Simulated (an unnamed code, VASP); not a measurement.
## AlPt2 (Pt-Al-Pt stack, (100) layers) in two plane-wave programs

Wanted: the spread between two codes on one cell, functional and k mesh. The cell is taken from a series of runs on this material, whose earlier steps may have relaxed, scaled, displaced or heated it; both programs get it as it stands.

Program: the unnamed code. Level of theory: plane waves, with VASP 6.6.1 beside it; PBEsol. Results are calculated unless marked as measured.

## (1) Starting point

The cell holds 3 atoms: 2 Pt and 1 Al. Cell: a = 2.864 Å, b = 2.864 Å, c = 15.050 Å, α = 90.0°, β = 90.0°, γ = 90.0°. It derives from AlPt2. Vacuum lies along c.

## (2) VASP: single point, PBEsol

With cell and atoms fixed, the geometry can't cause a difference; cores, projectors, grids and the points listed under the comparison can.

Lines of VASP's logs that name or quote its potential files are left out.

Contents of INCAR:

```
SYSTEM = AlPt2
PREC = Accurate
ENCUT = 400
EDIFF = 1E-06
NELM = 120
ISMEAR = 0
SIGMA = 0.1
LREAL = .FALSE.
ALGO = Normal
GGA = PS
NBANDS = 17
LASPH = .TRUE.
LORBIT = 11
LWAVE = .FALSE.
LCHARG = .FALSE.
ISIF = 2
LDIPOL = .TRUE.
IDIPOL = 3
DIPOL = 0.5 0.5 0.5
LVHAR = .TRUE.
GGA_COMPAT = .FALSE.
NELMDL = -8
```

Contents of POSCAR:

```
AlPt2
1.0
    2.8637800000      0.0000000000      0.0000000000
    0.0000000000      2.8637800000      0.0000000000
    0.0000000000      0.0000000000     15.0500000000
Pt Al
2 1
Direct
    0.0000000000      0.0000000000      0.3654485000
    0.0000000000      0.0000000000      0.6345515000
    0.5000000000      0.5000000000      0.5000000000
```

Contents of KPOINTS:

```
Automatic mesh
0
Gamma
6 6 1
0 0 0
```

Potentials, in the order of the species: Pt and Al (PBE family, release 64).

Run with:

```bash
> mpirun -np 1 vasp_std
```

Numbers of over 12 decimals in the logs are rounded to 6 here.

The log of the run:

```text
[banner, memory and clock lines left out]
running    1 mpi-ranks, on    1 nodes
 distrk:  each k-point on    1 cores,    1 groups
 distr:  one band on    1 cores,    1 groups

 POSCAR found type information on POSCAR PtAl
 POSCAR found :  2 types and       3 ions
|                                                                             |
|               ----> ADVICE to this user running VASP <----                  |
|                                                                             |
|     You enforced a specific xc type in the INCAR file but a different       |
|     [... a line on the potential file left out ...]
|     I HOPE YOU KNOW WHAT YOU ARE DOING!                                     |
|                                                                             |

 LDA part: xc-table for (Slater+PW92), standard interpolation
 POSCAR, INCAR and KPOINTS ok, starting setup
 FFT: planning ... GRIDC
 FFT: planning ... GRID_SOFT
 FFT: planning ... GRID
 WAVECAR not read
 entering main loop
       N       E                     dE             d eps       ncg     rms          rms(c)
DAV:   1     0.104571305938E+03    0.10457E+03   -0.79325E+03   340   0.869E+02
DAV:   2    -0.144037195456E+02   -0.11898E+03   -0.11424E+03   482   0.190E+02
DAV:   3    -0.186192386950E+02   -0.42155E+01   -0.41363E+01   393   0.386E+01
DAV:   4    -0.186859648749E+02   -0.66726E-01   -0.66657E-01   486   0.507E+00
DAV:   5    -0.186868387857E+02   -0.87391E-03   -0.87374E-03   478   0.471E-01
DAV:   6    -0.186868603378E+02   -0.21552E-04   -0.21551E-04   483   0.574E-02
DAV:   7    -0.186868616834E+02   -0.13455E-05   -0.13455E-05   477   0.810E-03
DAV:   8    -0.186868617030E+02   -0.19604E-07   -0.19613E-07   321   0.128E-03    0.848E+00
DAV:   9    -0.177864487888E+02    0.90041E+00   -0.43096E+00   362   0.154E+01    0.359E+00
DAV:  10    -0.176341071055E+02    0.15234E+00   -0.41168E-01   360   0.473E+00    0.197E+00
DAV:  11    -0.175999573519E+02    0.34150E-01   -0.95926E-02   386   0.188E+00    0.515E-01
DAV:  12    -0.175988358090E+02    0.11215E-02   -0.30786E-03   422   0.376E-01    0.261E-01
DAV:  13    -0.175979037742E+02    0.93203E-03   -0.15289E-03   372   0.250E-01    0.504E-02
DAV:  14    -0.175977954132E+02    0.10836E-03   -0.91633E-05   432   0.546E-02    0.258E-02
DAV:  15    -0.175977117975E+02    0.83616E-04   -0.17976E-04   362   0.592E-02    0.247E-02
DAV:  16    -0.175977946186E+02   -0.82821E-04   -0.47503E-06   364   0.149E-02    0.124E-02
DAV:  17    -0.175980735350E+02   -0.27892E-03   -0.32120E-05   348   0.293E-02    0.741E-03
DAV:  18    -0.175981341968E+02   -0.60662E-04   -0.42808E-06   383   0.119E-02    0.262E-03
DAV:  19    -0.175981590036E+02   -0.24807E-04   -0.11961E-06   283   0.477E-03    0.198E-03
DAV:  20    -0.175981715269E+02   -0.12523E-04   -0.72718E-07   285   0.274E-03    0.124E-03
DAV:  21    -0.175981742090E+02   -0.26821E-05   -0.24144E-07   261   0.141E-03    0.282E-04
DAV:  22    -0.175981743481E+02   -0.13906E-06   -0.12617E-08   226   0.397E-04
   1 F= -.17598174E+02 E0= -.17590765E+02  d E =-.148177E-01
```

OUTCAR, selected parts (step 2):

```text
ion  position               nearest neighbor table
   1  0.000  0.000  0.365-   3 2.86   3 2.86   3 2.86   3 2.86
   2  0.000  0.000  0.635-   3 2.86   3 2.86   3 2.86   3 2.86
   3  0.500  0.500  0.500-   1 2.86   2 2.86   1 2.86   2 2.86   1 2.86   2 2.86   1 2.86   2 2.86

  LATTYP: Found a simple tetragonal cell.
 ALAT       =     2.8637800000
 C/A-ratio  =     5.2552919568

 Subroutine GETGRP returns: Found 16 space group operations
 (whereof 16 operations were pure point group operations)

The static configuration has the point symmetry D_4h.

 Found     10 irreducible k-points:

   k-points           NKPTS =     10   k-points in BZ     NKDIM =     10   number of bands    NBANDS=     17

   dimension x,y,z NGX =    20 NGY =   20 NGZ =   98
   dimension x,y,z NGXF=    40 NGYF=   40 NGZF=  196

   ENCUT  =  400.0 eV  29.40 Ry    5.42 a.u.   4.67  4.67 24.54*2*pi/ulx,y,z

   NELECT =      23.0000    total number of electrons

 k-points in reciprocal lattice and weights: Automatic mesh
   0.00000000  0.00000000  0.00000000       0.028
   0.16666667  0.00000000  0.00000000       0.111
   0.33333333  0.00000000  0.00000000       0.111
   0.50000000  0.00000000  0.00000000       0.056
   0.16666667  0.16666667  0.00000000       0.111
   0.33333333  0.16666667  0.00000000       0.222
   0.50000000  0.16666667  0.00000000       0.111
   0.33333333  0.33333333  0.00000000       0.111
   0.50000000  0.33333333  0.00000000       0.111
   0.50000000  0.50000000  0.00000000       0.028

 dipolmoment           0.000000      0.000000     -0.000000 electrons x Angstroem

 average (electrostatic) potential at core
       1 -72.6251       2 -72.6251       3 -80.3331

 E-fermi :   0.2786

 k-point     1 :       0.0000    0.0000    0.0000
  band No.  band energies     occupation
    ...
      9      -0.6800      2.00000
     10      -0.6800      2.00000
     11      -0.4700      2.00000
     12       0.2440      1.37565
     13       0.2507      1.30677
     14       1.2739      0.00000
     15       5.1863      0.00000
     16       6.5812      0.00000
     17       7.3417      0.00000

 k-point     2 :       0.1667    0.0000    0.0000
  band No.  band energies     occupation
    ...
      9      -0.7578      2.00000
     10      -0.6227      2.00000
     11      -0.1501      2.00000
     12      -0.1406      2.00000
     13       0.3084      0.67337
     14       2.4124      0.00000
     15       5.1157      0.00000
     16       5.7302      0.00000
     17       7.0917      0.00000

 k-point     3 :       0.3333    0.0000    0.0000
  band No.  band energies     occupation
    ...
      8      -1.3398      2.00000
      9      -0.8697      2.00000
     10      -0.8445      2.00000
     11      -0.5907      2.00000
     12      -0.4876      2.00000
     13       1.2617      0.00000
     14       2.4170      0.00000
     15       4.3444      0.00000
     16       5.8247      0.00000
     17       7.0104      0.00000

  Total       -7.8603504     -7.8603504    -10.6372388      0.0000000      0.0000000     -0.0000000
  in kB     -102.0320669   -102.0320669   -138.0777463      0.0000000      0.0000000     -0.0000000
  external PRESSURE =    -114.0472933 kB  Pullay stress =       0.0000000 kB

  energy-cutoff  :      400.00
  volume of cell :      123.43
      direct lattice vectors                 reciprocal lattice vectors
     2.863780000  0.000000000  0.000000000     0.349188834  0.000000000  0.000000000
     0.000000000  2.863780000  0.000000000     0.000000000  0.349188834  0.000000000
     0.000000000  0.000000000 15.050000000     0.000000000  0.000000000  0.066445183

 POSITION                                       TOTAL-FORCE (eV/Angst)
 -----------------------------------------------------------------------------------
      0.00000      0.00000      5.50000        -0.000000      0.000000      2.619312
      0.00000      0.00000      9.55000         0.000000     -0.000000     -2.619312
      1.43189      1.43189      7.52500         0.000000     -0.000000      0.000000
 -----------------------------------------------------------------------------------
    total drift:                                0.000000     -0.000000      0.000000

  FREE ENERGIE OF THE ION-ELECTRON SYSTEM (eV)
  ---------------------------------------------------
  free  energy   TOTEN  =       -17.5981743481 eV

  energy  without entropy=      -17.5833566414  energy(sigma->0) =      -17.59076549

 vacuum level on the upper side and lower side of the slab         5.634         5.634

 total charge
# of ion       s       p       d       tot
------------------------------------------
    1        0.621   0.315   8.071   9.007
    2        0.621   0.315   8.071   9.007
    3        0.369   0.282   0.000   0.651
--------------------------------------------------
tot          1.612   0.912  16.141  18.665

[... 3 further parts left out ...]
```

This run has no spin polarisation. Its electron count is odd, so without a moment it is a metal by construction.

## (3) the unnamed code: single point, PBEsol

The unnamed code runs on its PAW soft_1 files.

The same cell, functional, mesh and smearing now go to the unnamed code, which takes its cutoff from its data sets.

Contents of input.yaml:

```yaml
crystal:
  lattice:
    - [2.86378, 0.0, 0.0]
    - [0.0, 2.86378, 0.0]
    - [0.0, 0.0, 15.05]
  atoms:
    - { symbol: Pt, position: [0.0, 0.0, 0.3654485] }
    - { symbol: Al, position: [0.5, 0.5, 0.5] }
    - { symbol: Pt, position: [0.0, 0.0, 0.6345515] }
  periodic: [true, true, false]
kpoints:
  mp_grid: { grid: [6, 6, 1] }
hamiltonian:
  xc: pbesol
  pseudopotentials: { kind: paw, paw: { folder: soft_1 }, xc_functional: pbe }
scf:
  occupations: { method: gaussian, width: 0.1 }
output:
  forces: true
  stress: true
  eigenvalues: true
```

Run with:

```bash
> dft run input.yaml --threads 4 --pin off --max-ram 12288MiB --backend cpu --events-out ev --progress --plain --runs-dir out
```

The log of the run:

```text
Warning: crystal.periodic: the lattice vector that does not repeat stood 0.000° off the slab's normal, 15.050 Å along it as the deck builds it. The run solves the slab on a vector along the normal, 31.900 Å long, with every atom where it was (on the deck's vector they left 11.00 Å outside them, and the widest stretch free of ions among them is 2.03 Å). A fractional position that the run reports is one of the run's ce [...]
crystal.periodic: the lattice vector that does not repeat stood 0.000° off the slab's normal, 15.050 Å along it as the deck builds it. The run solves the slab on a vector along the normal, 31.900 Å long, with every atom where it was (on the deck's vector they left 11.00 Å outside them, and the widest stretch free of ions among them is 2.03 Å). A fractional position that the run reports is one of the run's cell, which [...]
Engine: dft, aarch64-unknown-linux-gnu
Pseudopotentials: kind: paw
Pseudopotential: Pt, paw, valence charge 18, recommended cutoff 420 eV (normal), soft_1/Pt.paw
Pseudopotential: Al, paw, valence charge 3, recommended cutoff 420 eV (normal), soft_1/Al.paw
Functional definition: PBEsol
  exchange = pbesol_x
  correlation = pbesol_c
Crystal: 3 atoms, lattice volume = 261.619 Å³
Basis set: ecut = 420 eV, 5135 PW (Γ), exchange–correlation on 40×40×432 points (8 copies of the dense FFT grid, shifted against one another)
Bands: 24, of which v1, the nominal top of the filled ones, is band 20 counted from 1 (19 counted from 0)
Symmetry: 16 space group operations
Space group: P4/mmm (ITA 123), of the structure as read, at distance tolerance 6.4e-5 Å
k-points: 10 of 36
Non-local potential: Pt, projectors of the file, l = 0: 3, l = 1: 2, l = 2: 2, l = 3: 1
Non-local potential: Al, projectors of the file, l = 0: 2, l = 1: 2, l = 2: 1
PAW form: soft (Blöchl's): semilocal exchange-correlation on the pseudo side does not see the compensation charge
PAW frozen core: Pt, regenerated for the run's functional, and the local potential with it (the file was generated under x = pbe(κ = 0.804, μ = 0.219515), c = pbe(β = 0.066725))
PAW frozen core: Al, regenerated for the run's functional, and the local potential with it (the file was generated under x = pbe(κ = 0.804, μ = 0.219515), c = pbe(β = 0.066725))
PAW one-centre angular grid: Pt, 590 points (default); XC on 64 Gauss nodes
PAW one-centre angular grid: Al, 110 points (default); XC on 64 Gauss nodes
Initial density: superposition of atomic densities (neutral atoms: chi_scale 0, normalization atom)
Initial wavefunctions: pseudopotential atomic-orbital guess
Functional: x = pbesol(κ = 0.804, μ = 0.123457), c = pbesol(β = 0.046)
SCF iter   1: F=—  HF=-25295.940355 eV  |F-HF|=—  |Δ(HF+E_count)|=         —  Δρ=3.38e-2  dr2=5.36e0  ethr=3.10e-3  ⟨swp⟩=14.7  Hψ=1919  notcnv=0
preconditioner: auto → LDOS  [insulator: Δε(μ)=0.354 eV  Ē_g=5.919 eV  σ=0.100 eV  W_gap=0.80  n_scr=20 (ndim 8)  ℏωp=11.0 eV  f_vac=0.742  D(μ)=1.46/eV (n_scr^D=10)  ε∞_Penn≈4.5  β→1.0]
SCF iter   2: F=—  HF=-25297.382816 eV  |F-HF|=—  |Δ(HF+E_count)|=    1.44e0  Δρ=4.28e-2  dr2=1.60e1  ethr=3.10e-3  ⟨swp⟩=4.9  Hψ=779  notcnv=0  defer=7  recentre
SCF iter   3: F=—  HF=-25294.931077 eV  |F-HF|=—  |Δ(HF+E_count)|=    2.45e0  Δρ=7.02e-3  dr2=2.04e-1  ethr=3.10e-3  ⟨swp⟩=3.9  Hψ=697  notcnv=0  defer=7
SCF iter   4: F=—  HF=-25294.885689 eV  |F-HF|=—  |Δ(HF+E_count)|=   4.54e-2  Δρ=2.95e-3  dr2=2.93e-2  ethr=5.24e-4  ⟨swp⟩=3.3  Hψ=626  notcnv=0  defer=6
SCF iter   5: F=—  HF=-25294.880752 eV  |F-HF|=—  |Δ(HF+E_count)|=   4.94e-3  Δρ=4.70e-4  dr2=7.13e-4  ethr=7.52e-5  ⟨swp⟩=3.0  Hψ=470  notcnv=0  defer=6
SCF iter   6: F=—  HF=-25294.880972 eV  |F-HF|=—  |Δ(HF+E_count)|=   2.20e-4  Δρ=1.50e-4  dr2=4.14e-5  ethr=1.83e-6  ⟨swp⟩=3.4  Hψ=539  notcnv=0  defer=6
SCF iter   7: F=—  HF=-25294.880944 eV  |F-HF|=—  |Δ(HF+E_count)|=   2.80e-5  Δρ=4.23e-5  dr2=7.47e-6  ethr=1.06e-7  ⟨swp⟩=3.5  Hψ=534  notcnv=0  defer=6
SCF iter   8: F=—  HF=-25294.880946 eV  |F-HF|=—  |Δ(HF+E_count)|=   2.01e-6  Δρ=1.90e-5  dr2=1.63e-6  ethr=1.91e-8  ⟨swp⟩=3.0  Hψ=435  notcnv=0  defer=6
SCF iter   9: F=-25294.880946 eV  HF=-25294.880946 eV  |F-HF|=8.09e-8  |Δ(HF+E_count)|=   1.18e-7  Δρ=5.70e-6  dr2=9.31e-8  ethr=2.56e-10  ⟨swp⟩=12.9  Hψ=1761  notcnv=0
SCF 1 converged in 9 iterations: F = -25294.880946 eV  dr2 = 9.31e-8
  greatest PAW one-centre occupation: 1.000 electrons in one spin orbital (limit 2), on the Pt atom at site 2 (counted from 0), in its partial waves of l = 0
SCF converged after 9 iterations
Free energy (F): -25294.880946 eV
Harris-Foulkes:  -25294.880946 eV  (|F-HF|=8.09e-8)
Internal energy: -25294.866118 eV  (E = F + TS)
E sigma→0 (E₀):  -25294.873532 eV
Entropy (-TS):   -0.014828 eV (-4.943 meV/atom)
Fermi energy:    -5.356472 eV
--- Per-component energies (eV) ---
  E_band       = -1279.847873
  E_kinetic    = 1209.953924
  E_local      = -99979.397104  (includes V_loc(G=0)·N_el)
  E_nonlocal   = 423.297180
  E_hartree    = 49137.213157
  E_xc         = -494.097727
  E_vxc        = -564.025179  (∫ρ·V_xc dr)
  E_paw        = -19148.252039  (= ΣΔE_a)
  E_vpaw       = -644.034441  (= ΣTr[D̂ρ^β])
  E_aug_tail   = 0.002164  (compensation charges beyond the density's cutoff)
  E_ewald      = 43555.821125
  E_core_change = 0.593202  (= ΣΔE_core)
  E_smearing   = -0.014828  (= −TS)
  E_closure    = -0.000000  (closes the sum)
  Σ components = -25294.880946   (vs F -25294.880946, Δ=0.00e0)
--- Forces (eV/Å), atoms counted from 1 ---
  atom   1  Pt     0.00000000     0.00000000     2.61656795
  atom   2  Al     0.00000000     0.00000000     0.00000000
  atom   3  Pt     0.00000000     0.00000000    -2.61656795
  max |Σ_I F_I| component: 1.97e-31 eV/Å
--- 2D stress c σ (N/m, compression-positive) ---
      -15.306966       0.000000       0.000000
        0.000000     -15.306966       0.000000
        0.000000       0.000000       0.000000
  P = ½ c Tr σ = -15.3070 N/m
--- Band table (eV; the first three rows and the last of 10) ---
  k-point 0: bands = [... 16 lower, -6.3104, -6.3104, -6.1062, -5.3887, -5.3818, -4.3690, -0.2538, 0.0042]
  k-point 1: bands = [... 16 lower, -6.3882, -6.2529, -5.7839, -5.7743, -5.3262, -3.2297, -0.5129, 0.2714]
  k-point 2: bands = [... 16 lower, -6.5056, -6.4807, -6.2209, -6.1172, -4.3742, -3.2182, -1.3005, 0.1875]
  k-point 9: bands = [... 16 lower, -4.3201, -4.3187, -3.9278, -3.9278, -2.6737, -1.6050, -0.7859, -0.7859]
```

Wall time 3 s (4 threads of Arm Neoverse V1, shared host); peak memory 0.52 GiB.

In the SCF lines HF is the Harris–Foulkes energy and dr2 the Hartree energy of the density residual, in eV; the loop may stop once dr2 is under the threshold and the program's other checks hold. Hψ counts applications of the Hamiltonian.

## (4) Comparison

Known differences besides the potentials themselves: the unnamed code cuts the interaction across the vacuum, VASP repeats the sheet with a dipole correction (LDIPOL); the data sets hold 39 valence electrons in the unnamed code (on its PAW soft_1 files) and 23 in VASP; the cutoff is 420 eV in the unnamed code and 400 eV in VASP; the unnamed code makes its cores anew for this functional, VASP keeps those of its PBE data sets. Total energies have different zeros and are not compared.

Forces (eV/Å; atoms numbered as in POSCAR):

```tsv
atom	unnamed code x, y, z	VASP x, y, z
Pt1	0.000, 0.000, 2.617	0.000, 0.000, 2.619
Pt2	0.000, 0.000, -2.617	0.000, 0.000, -2.619
Al3	0.000, 0.000, 0.000	0.000, 0.000, 0.000
```

The forces differ by 1.3 meV/Å r.m.s., which is 0.1 % of the r.m.s. force of 1.235 eV/Å (both taken over all components). Where the cell holds vacuum, a pressure given here is an average over it and none of the material.

(Part 1 of 2 ends here.)

[Lines on the potential files, build, host, timing and source positions are cut from VASP's logs without a mark.]

[Logs are printed without paths, hosts, clocks, repeated set-up lines and the standing remarks that a program may print on its own settings, such as how far it seeks lower states.]

[Hosts, paths, dates, database ids (printed as entryN), source tags and the programs' standing remarks are cut or masked in the printed files.]

[VASP runs that did not converge can be left out without a line of their own.]
